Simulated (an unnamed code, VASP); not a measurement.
# Al26N27 (V_Al) in two plane-wave programs, part 2 of 3

One calculation is typed for both programs; each brings its own data sets. How far apart do they land? Of the first pair: The structure shown is the start of the unnamed-code relaxation below; VASP solves that cell, so the two are compared at the walk's first step.

VASP 6.6.1 and the unnamed code.

So far: The starting structure; the unnamed code: relaxation, r2SCAN.

## Step 3: VASP: single point, r2SCAN, start cell, pair 1

Level of this step: r2SCAN; plane waves and PAW (Al, N) (VASP).

The same cell, functional, mesh and smearing now go to VASP, with its own data sets.

Lines of VASP's logs that name or quote its potential files are left out.

INCAR

```
SYSTEM = Al26N27
PREC = Accurate
ENCUT = 580
EDIFF = 1E-06
NELM = 120
ISMEAR = -1
SIGMA = 0.01
LREAL = Auto
ALGO = Normal
METAGGA = R2SCAN
LASPH = .TRUE.
NELECT = 214
NBANDS = 144
LORBIT = 11
LWAVE = .FALSE.
LCHARG = .FALSE.
ISIF = 2
ISYM = 0
GGA_COMPAT = .FALSE.
LMIXTAU = .TRUE.
NCORE = 2
```

POSCAR

```
Al26N27
1.0
    0.0000000000      6.6525027110      6.6525027110
    6.6525027110      0.0000000000      6.6525027110
    6.6525027110      6.6525027110      0.0000000000
Al N
26 27
Direct
    0.9959059017      0.0034460715      0.0040417872
    0.0057473859      0.0002321683      0.3320056520
    0.9988509588      0.0023039449      0.6611296817
    0.0028856809      0.3364583371      0.9938062408
    0.0062680170      0.3304610453      0.3328975720
    0.9942961316      0.3381560441      0.6667143469
    0.9991795569      0.6721577118      0.9949482170
    0.9939061280      0.6665517765      0.3362559321
    0.0014248021      0.6691978483      0.6691734966
    0.3316574372      0.0049527225      0.9949131926
    0.3357372551      0.0008512586      0.3269787469
    0.3368258680      0.9962334476      0.6629262988
    0.3371954282      0.3368528503      0.9972949278
    0.3345308671      0.3365810729      0.3269496601
    0.3388120378      0.3346820132      0.6640736865
    0.3344975713      0.6720959305      0.9953031210
    0.3376294002      0.6652507623      0.3358858458
    0.6727072043      0.9995273207      0.9986786176
    0.6728317438      0.9960885397      0.3327737088
    0.6655981504      0.9944175145      0.6710085954
    0.6668127309      0.3328723935      0.0054586224
    0.6649900334      0.3306809626      0.3311807745
    0.6713231387      0.3294913351      0.6693990508
    0.6666850346      0.6671307315      0.9944598294
    0.6635786097      0.6638401654      0.3330138440
    0.6618866901      0.6715997263      0.6644344530
    0.0818570880      0.0811716317      0.0805144354
    0.0797455519      0.0798095879      0.4185028734
    0.0842440844      0.0778467928      0.7550346416
    0.0771179693      0.4202035867      0.0856114645
    0.0869556203      0.4192395886      0.4106061461
    0.0812640781      0.4230728828      0.7487707584
    0.0839939530      0.7520008961      0.0869274355
    0.0814576895      0.7562474934      0.4130002827
    0.0860796342      0.7541537701      0.7445639957
    0.4193950940      0.0791741128      0.0801293924
    0.4110885961      0.0832845959      0.4216643152
    0.4160026114      0.0891235263      0.7496030767
    0.4154577037      0.4150294438      0.0896705384
    0.4130919775      0.4229730708      0.4149771327
    0.4218062918      0.4174341027      0.7494999576
    0.4188964847      0.7528132220      0.0847416415
    0.4172312467      0.7490701194      0.4221047509
    0.4138982154      0.7545306207      0.7527757924
    0.7467512928      0.0847769666      0.0888306290
    0.7529431731      0.0865889914      0.4165685638
    0.7498543355      0.0823013569      0.7558190080
    0.7438743305      0.4181463910      0.0839266099
    0.7539891704      0.4105657853      0.4169720961
    0.7448876333      0.4174182440      0.7553647429
    0.7498179582      0.7558800377      0.0788037259
    0.7524224668      0.7543737625      0.4112194491
    0.7480634306      0.7453733152      0.7510684651
```

KPOINTS

```
Points of the shifted mesh
1
Reciprocal
 0.2500000000  0.2500000000  0.2500000000 1
```

The projector-augmented-wave data sets are Al and N (PBE family, release 64).

Command:

```sh
$ mpirun -np 8 vasp_std
```

Numbers of over 12 decimals in the logs are rounded to 6 here.

The program printed:

```text
[banner, memory and clock lines left out]
running    8 mpi-ranks, on    1 nodes
[...]
|                                                                             |
|               ----> ADVICE to this user running VASP <----                  |
|                                                                             |
|     You enforced a specific xc type in the INCAR file but a different       |
|     [... a line on the potential file left out ...]
|     I HOPE YOU KNOW WHAT YOU ARE DOING!                                     |
|                                                                             |

 LDA part: xc-table for (None), standard interpolation
 POSCAR, INCAR and KPOINTS ok, starting setup
[...]
entering main loop
       N       E                     dE             d eps       ncg     rms          rms(c)
DAV:   1     0.859016993688E+03    0.85902E+03   -0.10859E+05   288   0.150E+03
DAV:   2    -0.495097178849E+03   -0.13541E+04   -0.12997E+04   368   0.293E+02
DAV:   3    -0.603657167465E+03   -0.10856E+03   -0.10737E+03   344   0.898E+01
DAV:   4    -0.605464219915E+03   -0.18071E+01   -0.18020E+01   344   0.124E+01
DAV:   5    -0.605500212478E+03   -0.35993E-01   -0.35970E-01   352   0.166E+00BRMIX: very serious problems
 the old and the new charge density differ
 old charge density:   213.00000 new  214.00000
    0.446E+01
DAV:   6    -0.509194600011E+03    0.96306E+02   -0.26325E+02   328   0.339E+01    0.216E+01
DAV:   7    -0.488896875576E+03    0.20298E+02   -0.24850E+01   368   0.147E+01    0.144E+01
DAV:   8    -0.489869030068E+03   -0.97215E+00   -0.75220E+00   376   0.871E+00    0.113E+01
DAV:   9    -0.490384302152E+03   -0.51527E+00   -0.33085E+01   352   0.623E+00    0.969E+00
[...]
DAV:  39    -0.489712631376E+03    0.11575E-04   -0.98692E-05   288   0.992E-03    0.308E-02
DAV:  40    -0.489712632831E+03   -0.14548E-05   -0.50361E-06   192   0.469E-03    0.566E-03
DAV:  41    -0.489712633223E+03   -0.39257E-06   -0.12900E-06   168   0.161E-03
   1 F= -.48971263E+03 E0= -.48969468E+03  d E =-.359042E-01
```

From OUTCAR (step 3):

```text
  Total      -20.7162724    -20.3880438    -22.0761057     -0.0616263     -3.4086867     -0.7079879
  in kB      -56.3685702    -55.4754666    -60.0686499     -0.1676839     -9.2749696     -1.9264213
  external PRESSURE =     -57.3042289 kB  Pullay stress =       0.0000000 kB

 POSITION                                       TOTAL-FORCE (eV/Angst)
 -----------------------------------------------------------------------------------
      0.04981      6.65215      6.64819        -1.366819     -0.064424     -0.261042
      2.21021      2.24690      0.03978        -0.295496     -0.741950     -0.752347
      4.41349     11.04303      6.66019        -0.111086      1.757448      0.064298
      8.84959      6.63050      2.25749         0.438248      0.181048     -0.567785
      4.41299      2.25630      2.24009         0.147057     -0.859881     -0.527463
      6.68490     11.04988      8.86414        -0.565138      0.815296      0.054418
     11.09043     13.26594     11.11858        -0.460221      0.836778      0.864163
      6.67118      8.84891     11.04620        -0.390578      0.395568      1.435442
      8.90352      4.46116      4.46132        -0.682553     -0.252146      0.782270
      6.65161      8.82501      2.23930        -0.264980      0.435430     -0.548111
      2.18089      4.40872      2.23916         0.638519      1.218475     -1.130480
     11.03756      6.65085      8.86818         0.610987     -0.167028     -1.026370
      8.87542      8.87770      4.48411         0.195765     -0.864384      0.031763
      4.41414      4.40050      4.46457         0.825132      1.013573     -0.718534
[...]
-----------------------------------------------------------------------------------
    total drift:                               -0.011624     -0.022518      0.011712

  FREE ENERGIE OF THE ION-ELECTRON SYSTEM (eV)
  ---------------------------------------------------
  free  energy   TOTEN  =      -489.7126332234 eV

  energy  without entropy=     -489.6767290274  energy(sigma->0) =     -489.69468113

[... 2 further parts left out ...]
[key lines of the parts left out:]
E-fermi :   5.9649
```

The run ends at a pressure of -5.73 GPa, with forces up to 2.7 eV/Å.

## Step 4: Differences

Known differences besides the potentials themselves: VASP keeps PBE cores, the unnamed code makes them for the functional; the cutoff is 500 eV in the unnamed code and 580 eV in VASP (PREC = Accurate, projectors in real space). Total energies have different zeros and are not compared.

Forces on 9 of the 53 atoms, those with the largest forces and the largest differences (eV/Å; atoms numbered as in POSCAR):

| atom | unnamed code x, y, z | VASP x, y, z |
| --- | --- | --- |
| Al3 | -0.109, 1.757, 0.067 | -0.111, 1.757, 0.064 |
| Al11 | 0.635, 1.217, -1.123 | 0.639, 1.218, -1.130 |
| Al12 | 0.593, -0.161, -1.036 | 0.611, -0.167, -1.026 |
| Al16 | -0.050, -0.244, -0.523 | -0.043, -0.222, -0.542 |
| N28 | 0.079, 0.018, 1.720 | 0.080, 0.019, 1.733 |
| N35 | 1.575, -1.121, -1.654 | 1.590, -1.131, -1.665 |
| N41 | -1.374, 1.191, -1.580 | -1.384, 1.199, -1.586 |
| N43 | -1.568, -1.730, 1.375 | -1.578, -1.742, 1.380 |
| N44 | 0.578, 1.594, 1.441 | 0.578, 1.595, 1.442 |

The forces differ by 6.3 meV/Å r.m.s., which is 0.8 % of the r.m.s. force of 0.740 eV/Å (both taken over all components). The cell carries a charge of -1 e against a uniform background, so its pressure also hangs on how the neutralising background is counted, and in a defect's cell a gap may be the spacing between its levels.

## Step 5: unnamed code: relaxation, r2SCAN

The two programs are compared at the cell with which this relaxation starts, whose forces are those of its first step.

The structure compared here is the start of the unnamed-code relaxation; VASP solves that cell, so the two are compared at the walk's first step.

input.yaml

```yaml
crystal:
  lattice:
    - [0.0, 2.2175009, 2.2175009]
    - [2.2175009, 0.0, 2.2175009]
    - [2.2175009, 2.2175009, 0.0]
  atoms:
    - { symbol: Al, position: [0.0, 0.0, 0.0] }
    - { symbol: "N", position: [0.25, 0.25, 0.25] }
  supercell: [3, 3, 3]
  defects: [{ vacancy: 34 }]
basis:
  ecutwfc: 500
  xc_grid: 2
hamiltonian:
  xc: r2scan
  pseudopotentials: { kind: paw, paw: { folder: soft_1 } }
kpoints:
  mp_grid: { grid: [1, 1, 1], shift: [0.25, 0.25, 0.25] }
magnetization:
  spin_polarized: true
  initial_magnetization: 1
  spin_locking: { lock_magnetization: hard }
scf:
  occupations: { method: fixed }
  max_iter: 80
output:
  forces: true
  charged_corrections: { epsilon: 4.64, static_epsilon: 8.51 }
relax:
  f_tol: 0.02
  max_steps: 80
  random_displacement: { amplitude: 0.05, seed: 6152 }
checkpoint:
  write: "../q0_M1.relax.run"
  compress: false
  write_wavefunctions: true
  write_every: 100000
```

Command:

```sh
$ dft run input.yaml --threads 8 --pin off --max-ram 15073MiB --backend cpu --events-out ev --progress --plain --runs-dir out
```

The program printed:

```text
Warning: This run holds its total moment fixed (magnetization.spin_locking.lock_magnetization: hard) and mixes its density by anderson or broyden (scf.mixing.algorithm, typed or taken by auto). Slabs with a fixed moment have converged under broyden above another state at the same moment, at the default mixing steps and at smaller ones, and under scf.lower_state_search: standard, light or off a state that such a mixer [...]
[...]
Crystal: 53 atoms, lattice volume = 588.824 Å³
[...]
- { symbol: Al, position: [-0.000530296, 0.666431, 0.333713] }
    - { symbol: N, position: [0.082572, 0.749731, 0.417223] }
[...]
- { symbol: Al, position: [0.667811, 0.333991, 0.666033] }
    - { symbol: N, position: [0.750415, 0.416521, 0.750296] }
    - { symbol: Al, position: [0.665854, 0.666628, 0.000191181] }
    - { symbol: N, position: [0.749080, 0.750042, 0.084254] }
    - { symbol: Al, position: [0.672369, 0.664005, 0.332183] }
    - { symbol: N, position: [0.750147, 0.749611, 0.417204] }
    - { symbol: Al, position: [0.669992, 0.664647, 0.665807] }
    - { symbol: N, position: [0.749110, 0.750092, 0.750605] }
```

Elapsed: 72 s, on 8 threads of AMD EPYC 7R43 (Zen 3), shared host; peak memory 1.9 GiB.

## Step 6: VASP: single point, r2SCAN, start cell, pair 2

The same cell, functional and mesh now go to VASP, with its own data sets.

INCAR

```
SYSTEM = Al26N27
PREC = Accurate
ENCUT = 580
EDIFF = 1E-06
NELM = 200
ISMEAR = 0
SIGMA = 0.01
LREAL = Auto
ALGO = Normal
METAGGA = R2SCAN
LASPH = .TRUE.
NBANDS = 144
ISPIN = 2
MAGMOM = 0 -0 -0 0 -0 -0 -0 -0 -0 -0 0 -0 -0 -0 -0 -0 0 -0 -0 -0 0 -0 -0 -0 0 -0 0 0 -0 -0 0 -0 -0 -0 0.37 -0.03 -0 0.06 -0 -0 0.38 -0.01 -0.58 0.48 -0 -0 0.08 0 0 -0 -0.03 -0 0.06
LORBIT = 11
LWAVE = .FALSE.
LCHARG = .FALSE.
ISIF = 2
ISYM = 0
NUPDOWN = 1
GGA_COMPAT = .FALSE.
LMIXTAU = .TRUE.
NCORE = 2
```

POSCAR

```
Al26N27
1.0
    0.0000000000      6.6525027110      6.6525027110
    6.6525027110      0.0000000000      6.6525027110
    6.6525027110      6.6525027110      0.0000000000
Al N
26 27
Direct
    0.9998040587      0.9939975222      0.0023208559
    0.9941851959      0.0033621933      0.3366047482
    0.9981629470      0.0064231466      0.6651925136
    0.0054196145      0.3349207203      0.9966528386
    0.9994099965      0.3371469502      0.3274552593
    0.0040372024      0.3271927265      0.6680866875
    0.9972323950      0.6621609477      0.0026174360
    0.9980538151      0.6731199061      0.3317513868
    0.0005047724      0.6606847364      0.6710563218
    0.3287761907      0.9993218342      0.0059007116
    0.3275913735      0.0045592616      0.3349329714
    0.3354805848      0.9935313818      0.6694185171
    0.3340710401      0.3324068544      0.9948469769
    0.3387588247      0.3330055013      0.3334257942
    0.3269950565      0.3344776540      0.6701346386
    0.3300596926      0.6727858964      0.0000399850
    0.3291184679      0.6699535038      0.3300898317
    0.6650107775      0.0007036450      0.0056141277
    0.6695955933      0.9935506227      0.3348498448
    0.6724430180      0.9982089447      0.6671208104
    0.6647307325      0.3358091078      0.0045501673
    0.6654327991      0.3331806985      0.3392218836
    0.6687520762      0.3318919354      0.6613518537
    0.6687384723      0.6716542171      0.9975665549
    0.6655573387      0.6681957442      0.3279837822
    0.6722010789      0.6658297925      0.6669755268
    0.0825910975      0.0781291677      0.0839426189
    0.0793126321      0.0846883533      0.4221789336
    0.0853783944      0.0855897434      0.7522060820
    0.0817388618      0.4116323012      0.0848267223
    0.0768319867      0.4188628131      0.4190756654
    0.0884650523      0.4186952071      0.7459699328
    0.0882341617      0.7509208514      0.0777134595
    0.0781723845      0.7531037893      0.4207039248
    0.0823590796      0.7508225426      0.7553128827
    0.4120033646      0.0886023690      0.0811869643
    0.4134632663      0.0858262709      0.4214807001
    0.4126418461      0.0799870399      0.7527039398
    0.4173778081      0.4173381238      0.0774182323
    0.4103723995      0.4201424068      0.4174360569
    0.4200755898      0.4104533464      0.7503224300
    0.4180241062      0.7548797375      0.0778288296
    0.4144863399      0.7452068365      0.4216443979
    0.4220128307      0.7515721101      0.7456734278
    0.7459591849      0.0869662930      0.0798712189
    0.7475889475      0.0836370197      0.4226378586
    0.7519358830      0.0847728328      0.7530542591
    0.7467302481      0.4201059543      0.0791281151
    0.7553320484      0.4115794640      0.4175808144
    0.7455932324      0.4178168910      0.7477267152
    0.7435370890      0.7526940939      0.0847938775
    0.7527326508      0.7467159678      0.4125785617
    0.7544356189      0.7450889109      0.7477294210
```

KPOINTS is that of step 3.

Command:

```sh
$ mpirun -np 8 vasp_std
```

The program printed:

```text
[banner, memory and clock lines left out]
running    8 mpi-ranks, on    1 nodes
[...]
[... a notice as in an earlier step ...]

 LDA part: xc-table for (None), standard interpolation
 POSCAR, INCAR and KPOINTS ok, starting setup
[...]
entering main loop
       N       E                     dE             d eps       ncg     rms          rms(c)
DAV:   1     0.845344968429E+03    0.84534E+03   -0.10763E+05   576   0.149E+03
DAV:   2    -0.495861581791E+03   -0.13412E+04   -0.12744E+04   728   0.293E+02
DAV:   3    -0.607101952625E+03   -0.11124E+03   -0.10986E+03   680   0.911E+01
DAV:   4    -0.609053776035E+03   -0.19518E+01   -0.19458E+01   672   0.128E+01
[...]
DAV:  22    -0.496748498448E+03   -0.27735E-05   -0.90119E-07   352   0.287E-03    0.242E-03
DAV:  23    -0.496748500302E+03   -0.18537E-05   -0.10970E-06   424   0.406E-03    0.181E-03
DAV:  24    -0.496748500356E+03   -0.53908E-07   -0.25235E-07   336   0.164E-03
   1 F= -.49674850E+03 E0= -.49674850E+03  d E =-.121523E-30  mag=     1.0000
```

OUTCAR, selected parts (step 6):

```text
  FREE ENERGIE OF THE ION-ELECTRON SYSTEM (eV)
  ---------------------------------------------------
  free  energy   TOTEN  =      -496.7485003556 eV

  energy  without entropy=     -496.7485003556  energy(sigma->0) =     -496.74850036

 magnetization (x)
# of ion       s       p       d       tot
------------------------------------------
    1        0.000   0.000   0.000   0.000
    2       -0.000  -0.000   0.000  -0.000
    3       -0.003  -0.000   0.000  -0.003
    4        0.000   0.000   0.000   0.000
    5       -0.000  -0.000   0.000  -0.000
    6       -0.000  -0.000   0.000  -0.001
    7       -0.002  -0.003   0.000  -0.005
    8       -0.000  -0.000   0.000  -0.000
    9       -0.001  -0.001   0.000  -0.002
   10       -0.000  -0.000   0.000  -0.000
   11        0.003   0.003   0.000   0.005
   12       -0.002  -0.000   0.000  -0.002
   13       -0.002  -0.004   0.000  -0.005
[...]
--------------------------------------------------
tot          0.031   0.683   0.000   0.714
```

The run ends at a pressure of -8.03 GPa, with forces up to 3.1 eV/Å.

## Step 7: Comparison

What differs besides the data sets and the points named for the pairs above, as far as they apply: VASP starts from the moments at which the unnamed code ended; fixed occupations in the unnamed code, narrow Gaussian smearing in VASP. Total energies have different zeros and are not compared.

Forces on 7 of the 53 atoms, those with the largest forces and the largest differences (eV/Å; atoms numbered as in POSCAR):

| atom | unnamed code x, y, z | VASP x, y, z |
| --- | --- | --- |
| Al16 | -1.847, 0.001, -0.464 | -1.851, 0.005, -0.470 |
| Al25 | 0.692, 1.800, -0.968 | 0.693, 1.815, -0.963 |
| Al26 | -1.360, -0.865, -1.279 | -1.362, -0.872, -1.271 |
| N35 | 0.944, -1.654, -1.397 | 0.948, -1.672, -1.405 |
| N41 | -1.266, 0.601, -1.146 | -1.277, 0.607, -1.153 |
| N43 | -1.319, -1.952, 2.017 | -1.335, -1.971, 2.038 |
| N44 | 1.345, 1.668, 0.724 | 1.357, 1.685, 0.732 |

The forces differ by 6.1 meV/Å r.m.s., which is 0.8 % of the r.m.s. force of 0.802 eV/Å (both taken over all components). Moments aren't recorded for both runs of this pair, so they may hold unlike magnetic states.

## Step 8: unnamed code: relaxation, r2SCAN

This run makes the geometry at which the two programs are then compared.

The structure compared here is the end of the unnamed-code relaxation.

This is the run of step 5 again, met here at its other cell.

[end of part 2 of 3]

[Lines on the potential files, build, host, timing and source positions are cut from VASP's logs without a mark.]

[Logs are printed without paths, hosts, clocks, repeated set-up lines and the standing remarks that a program may print on its own settings, such as how far it seeks lower states.]

[Hosts, paths, dates, database ids (printed as entryN), source tags and the programs' standing remarks are cut or masked in the printed files.]

[VASP runs that did not converge can be left out without a line of their own.]
